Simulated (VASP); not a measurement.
Output of a VASP run:

### OSZICAR
```
       N       E                     dE             d eps       ncg     rms          rms(c)
DAV:   1     0.205857606363E+03    0.20586E+03   -0.15022E+04  2018   0.215E+03
DAV:   2     0.122298631716E+02   -0.19363E+03   -0.19155E+03  2016   0.438E+02
DAV:   3    -0.708140803536E+01   -0.19311E+02   -0.19189E+02  2268   0.146E+02
DAV:   4    -0.771026482790E+01   -0.62886E+00   -0.62905E+00  2290   0.286E+01
DAV:   5    -0.773504386309E+01   -0.24779E-01   -0.24772E-01  2670   0.531E+00    0.292E+00
DAV:   6    -0.770414719036E+01    0.30897E-01   -0.28877E-02  2454   0.238E+00    0.171E+00
DAV:   7    -0.768934002523E+01    0.14807E-01   -0.44087E-02  2136   0.245E+00    0.165E-01
DAV:   8    -0.769098439082E+01   -0.16444E-02   -0.50810E-03  2190   0.920E-01    0.597E-02
DAV:   9    -0.769139216238E+01   -0.40777E-03   -0.62703E-04  2470   0.155E-01    0.160E-02
DAV:  10    -0.769140206319E+01   -0.99008E-05   -0.47841E-05  2312   0.677E-02    0.574E-03
DAV:  11    -0.769140516769E+01   -0.31045E-05   -0.85327E-06  2110   0.185E-02    0.115E-03
DAV:  12    -0.769140562930E+01   -0.46161E-06   -0.18086E-07  1760   0.352E-03    0.497E-04
DAV:  13    -0.769140543154E+01    0.19776E-06   -0.61153E-08  1566   0.185E-03    0.814E-05
DAV:  14    -0.769140542002E+01    0.11511E-07   -0.49175E-09  1032   0.846E-04
   1 F= -.76914054E+01 E0= -.76914054E+01  d E =0.000000E+00
```

File OUTCAR:
```
------------------------ aborting loop because EDIFF is reached ----------------------------------------
  FORCE on cell =-STRESS in cart. coord.  units (eV):
  Direction    XX          YY          ZZ          XY          YZ          ZX
  --------------------------------------------------------------------------------------
  Total       -0.0359219     -0.0359219     -0.0359219     -0.0000000      0.0000000      0.0000000
  in kB       -0.7814953     -0.7814953     -0.7814953     -0.0000000      0.0000000      0.0000000
  external PRESSURE =      -0.7814953 kB  Pullay stress =       0.0000000 kB
  volume of cell :       73.65
      direct lattice vectors                 reciprocal lattice vectors
     0.000000000  3.326885495  3.326885495    -0.150290715  0.150290715  0.150290715
     3.326885495  0.000000000  3.326885495     0.150290715 -0.150290715  0.150290715
     3.326885495  3.326885495  0.000000000     0.150290715  0.150290715 -0.150290715
 POSITION                                       TOTAL-FORCE (eV/Angst)
 -----------------------------------------------------------------------------------
      0.00000      0.00000      0.00000         0.000000      0.000000      0.000000
      1.66344      1.66344      1.66344        -0.000000     -0.000000     -0.000000
 -----------------------------------------------------------------------------------
    total drift:                                0.000000      0.000000      0.000000
  FREE ENERGIE OF THE ION-ELECTRON SYSTEM (eV)
  ---------------------------------------------------
  free  energy   TOTEN  =        -7.6914054200 eV

  energy  without entropy=       -7.6914054200  energy(sigma->0) =       -7.69140542

 total charge

# of ion       s       p       d       tot
------------------------------------------
    1        1.174   1.145   9.961  12.279
    2        1.174   1.145   9.961  12.279
--------------------------------------------------
tot          2.348   2.290  19.921  24.558
```
(Selected blocks of OUTCAR.)

POSCAR:
```
Sn
1
    0.0000000000     3.3268854953     3.3268854953
    3.3268854953     0.0000000000     3.3268854953
    3.3268854953     3.3268854953     0.0000000000
Sn
2
Direct
  0.0000000000   0.0000000000   0.0000000000
  0.2500000000   0.2500000000   0.2500000000
```

Reconstruct the remaining input files.

This is not unique; one that fits is the input of the run itself, PBE GGA, plane waves, VASP's PBE PAW potentials (set 64).

**INCAR**
```
! general
SYSTEM   =  Sn
PREC     =  Accurate
ENCUT    =  520
LREAL    =  .False.
LASPH    =  .True.

! electronic loop
EDIFF    =  1E-7
NELM     =  100
ALGO     =  Normal
LMAXMIX  =  4

! smearing
ISMEAR   =  -5

! functional
GGA      =  PE

! ions
ISIF     =  2

! output
LWAVE    =  .False.
LCHARG   =  .True.
LORBIT   =  11
NEDOS    =  601
```

**KPOINTS**
```
Regular mesh
0
Gamma
  11 11 11
```

POTCAR, in this order: Sn_d (PBE.64 set). Program: vasp_std.

For a metal the tetrahedron method with Blöchl corrections gives inexact stress and forces.

The compound is Sn in the diamond structure, grey tin, stable below 13 °C. It was relaxed first, which changed the volume by +8 %.
